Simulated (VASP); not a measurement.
Calculation: PBE GGA with D3 dispersion (Becke-Johnson damping), VASP's PBE PAW potentials (set 64) (plane waves; VASP).

The input files of a VASP run:

### INCAR
```
SYSTEM  =  SnO
PREC  =  Accurate; ENCUT  =  520; LREAL  =  .FALSE.
LASPH  =  .TRUE.; ICHARG  =  11
EDIFF  =  1E-7; NELM  =  100; ALGO  =  Normal
LMAXMIX  =  4
ISMEAR  =  0; SIGMA  =  0.05
GGA  =  PE; IVDW  =  12
LWAVE  =  .FALSE.; LCHARG  =  .FALSE.; LORBIT  =  11
```

### POSCAR
```
SnO
1
    3.8383393218     0.0000000000     0.0000000000
    0.0000000000     3.8383393218     0.0000000000
    0.0000000000     0.0000000000     4.7370929499
Sn O
2 2
Direct
  0.5000000000   0.0000000000   0.7549254302
  0.0000000000   0.5000000000   0.2450745698
  0.5000000000   0.5000000000   0.0000000000
  0.0000000000   0.0000000000   0.0000000000
```

File KPOINTS:
```
k-points along high-symmetry lines
10
Line-mode
Reciprocal
  0.000000   0.000000   0.000000 ! GAMMA
  0.000000   0.500000   0.000000 ! X

  0.000000   0.500000   0.000000 ! X
  0.500000   0.500000   0.000000 ! M

  0.500000   0.500000   0.000000 ! M
  0.000000   0.000000   0.000000 ! GAMMA

  0.000000   0.000000   0.000000 ! GAMMA
  0.000000   0.000000   0.500000 ! Z

  0.000000   0.000000   0.500000 ! Z
  0.000000   0.500000   0.500000 ! R

  0.000000   0.500000   0.500000 ! R
  0.500000   0.500000   0.500000 ! A

  0.500000   0.500000   0.500000 ! A
  0.000000   0.000000   0.500000 ! Z

  0.000000   0.500000   0.000000 ! X
  0.000000   0.500000   0.500000 ! R

  0.500000   0.500000   0.000000 ! M
  0.500000   0.500000   0.500000 ! A
```

POTCAR, in this order: Sn_d O (PBE.64 set). Program: vasp_std. Read from the step before: CHGCAR.

Output of the run:

**OSZICAR**
```
       N       E                     dE             d eps       ncg     rms          rms(c)
DAV:   1     0.384657103958E+03    0.38466E+03   -0.20801E+04  4424   0.259E+03
DAV:   2     0.293849883835E+02   -0.35527E+03   -0.34913E+03  4672   0.585E+02
DAV:   3    -0.201904931614E+02   -0.49575E+02   -0.48586E+02  5176   0.186E+02
DAV:   4    -0.221556233240E+02   -0.19651E+01   -0.19596E+01  4880   0.404E+01
DAV:   5    -0.222103863863E+02   -0.54763E-01   -0.54739E-01  5664   0.681E+00
DAV:   6    -0.222122357606E+02   -0.18494E-02   -0.18494E-02  5744   0.107E+00
DAV:   7    -0.222123099610E+02   -0.74200E-04   -0.74200E-04  6248   0.174E-01
DAV:   8    -0.222123108124E+02   -0.85143E-06   -0.85202E-06  5648   0.186E-02
DAV:   9    -0.222123108348E+02   -0.22431E-07   -0.22584E-07  3832   0.271E-03
   1 F= -.23155617E+02 E0= -.23153403E+02  d E =-.442746E-02
```

### OUTCAR
```
 val. band max:        7.1102113329   @ k =   0.0000   0.0000   0.0556

 cond. band min:       7.1251861139   @ k =   0.0000   0.1111   0.0000



 k-point     1 :       0.0000    0.0000    0.0000
  band No.  band energies     occupation
      1     -14.7882      2.00000
      2     -14.4015      2.00000
      3     -14.4015      2.00000
      4     -14.3911      2.00000
      5     -14.3629      2.00000
      6     -14.3538      2.00000
      7     -14.3039      2.00000
      8     -14.2970      2.00000
      9     -14.2768      2.00000
     10     -14.2768      2.00000
     11     -12.8439      2.00000
     12     -10.3378      2.00000
     13      -0.2477      2.00000
     14       0.3534      2.00000
     15       1.0575      2.00000
     16       1.0575      2.00000
     17       3.8064      2.00000
     18       4.1017      2.00000
     19       4.1017      2.00000
     20       7.1280      0.73124
     21       9.3207      0.00000
     22      11.6228      0.00000
     23      11.6228      0.00000
     24      11.8916      0.00000

 k-point     2 :       0.0000    0.0556    0.0000
  band No.  band energies     occupation
      1     -14.7864      2.00000
      2     -14.4009      2.00000
      3     -14.4006      2.00000
      4     -14.3904      2.00000
      5     -14.3630      2.00000
      6     -14.3527      2.00000
      7     -14.3059      2.00000
      8     -14.3046      2.00000
      9     -14.2776      2.00000
     10     -14.2776      2.00000
     11     -12.8187      2.00000
     12     -10.3526      2.00000
     13      -0.2669      2.00000
     14       0.3614      2.00000
     15       1.0772      2.00000
     16       1.0776      2.00000
     17       3.7587      2.00000
     18       4.0702      2.00000
     19       4.0743      2.00000
     20       7.1330      0.62771
     21       9.4155      0.00000
     22      11.2586      0.00000
     23      11.6425      0.00000
     24      12.0631      0.00000

...
```

The density is held fixed in this step, so its total energy and stress have no physical meaning. Unless said otherwise, spin-orbit coupling is left out, though it shifts the bands of the heavy elements here.

The compound is SnO in the litharge structure. It was relaxed first. The band edges printed above are only the levels next to the Fermi level and bound no gap: band 20 is partly filled, so this level of theory makes SnO a metal, while the real compound is a semiconductor.
